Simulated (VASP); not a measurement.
Calculation: LDA (Ceperley-Alder, Perdew-Zunger), VASP's LDA PAW potentials (set 64) (plane waves; VASP 6.6.1).

VASP input:

**INCAR**
```
! general
SYSTEM  = VN
PREC    = Accurate
ENCUT   = 520
LREAL   = F
LASPH   = T

! electronic loop
EDIFF   = 1E-7
NELM    = 100
ALGO    = Normal
LMAXMIX = 4

! smearing
ISMEAR  = 1
SIGMA   = 0.1

! ions
ISIF    = 2

! output
LWAVE   = F
LCHARG  = F
```

File POSCAR:
```
VN
2.0436830
  0.0000000000   1.0000001795   1.0000001795
  1.0000001795   0.0000000000   1.0000001795
  1.0000001795   1.0000001795   0.0000000000
V N
1 1
Direct
  0.0000000000   0.0000000000   0.0000000000
  0.5000000000   0.5000000000   0.5000000000
```

File KPOINTS:
```
kpoints
0
gamma
15 15 15
0 0 0
```

POTCAR, in this order: V_sv N (LDA.64 set). Program: vasp_std.

Output of the run:

**OSZICAR**
```
       N       E                     dE             d eps       ncg     rms          rms(c)
DAV:   1     0.147776566215E+03    0.14778E+03   -0.10140E+04  3120   0.158E+03
DAV:   2    -0.192782191588E+02   -0.16705E+03   -0.16161E+03  3360   0.425E+02
DAV:   3    -0.266919655138E+02   -0.74137E+01   -0.73131E+01  3388   0.922E+01
DAV:   4    -0.267833956542E+02   -0.91430E-01   -0.90952E-01  3565   0.979E+00
DAV:   5    -0.267843237273E+02   -0.92807E-03   -0.92797E-03  3453   0.955E-01    0.317E+01
DAV:   6    -0.227285029895E+02    0.40558E+01   -0.32506E+01  3887   0.743E+01    0.988E+00
DAV:   7    -0.216721131088E+02    0.10564E+01   -0.83581E+00  3728   0.374E+01    0.104E+01
DAV:   8    -0.215473900761E+02    0.12472E+00   -0.96260E-01  3399   0.146E+01    0.181E+00
DAV:   9    -0.215070554207E+02    0.40335E-01   -0.10389E-01  3776   0.492E+00    0.356E-01
DAV:  10    -0.215062311125E+02    0.82431E-03   -0.66519E-03  3235   0.102E+00    0.295E-01
DAV:  11    -0.215059796151E+02    0.25150E-03   -0.71794E-04  3220   0.378E-01    0.581E-02
DAV:  12    -0.215059918937E+02   -0.12279E-04   -0.63142E-05  3180   0.113E-01    0.608E-02
DAV:  13    -0.215059815946E+02    0.10299E-04   -0.33397E-05  3140   0.861E-02    0.345E-03
DAV:  14    -0.215059816137E+02   -0.19113E-07   -0.72320E-07  3196   0.900E-03
   1 F= -.21505982E+02 E0= -.21505520E+02  d E =-.138350E-02
```

OUTCAR:
```
------------------------ aborting loop because EDIFF is reached ----------------------------------------
  FORCE on cell =-STRESS in cart. coord.  units (eV):
  Direction    XX          YY          ZZ          XY          YZ          ZX
  --------------------------------------------------------------------------------------
  Total       -1.0897845     -1.0897845     -1.0897845     -0.0000000     -0.0000000     -0.0000000
  in kB     -102.2775621   -102.2775621   -102.2775621     -0.0000000     -0.0000000     -0.0000000
  external PRESSURE =    -102.2775621 kB  Pullay stress =       0.0000000 kB
  volume of cell :       17.07
      direct lattice vectors                 reciprocal lattice vectors
     0.000000000  2.043683367  2.043683367    -0.244656295  0.244656295  0.244656295
     2.043683367  0.000000000  2.043683367     0.244656295 -0.244656295  0.244656295
     2.043683367  2.043683367  0.000000000     0.244656295  0.244656295 -0.244656295
  FREE ENERGIE OF THE ION-ELECTRON SYSTEM (eV)
  ---------------------------------------------------
  free  energy   TOTEN  =       -21.5059816137 eV

  energy  without entropy=      -21.5045981119  energy(sigma->0) =      -21.50552045
```
(Selected blocks of OUTCAR.)

The compound is VN in the rock salt structure, which distorts at low temperature. This cell is one point of a volume scan, at 1.03 of the reference volume. The run is not spin-polarised, so no magnetic state was tried. VASP warned that the highest band is occupied, so more bands are needed.
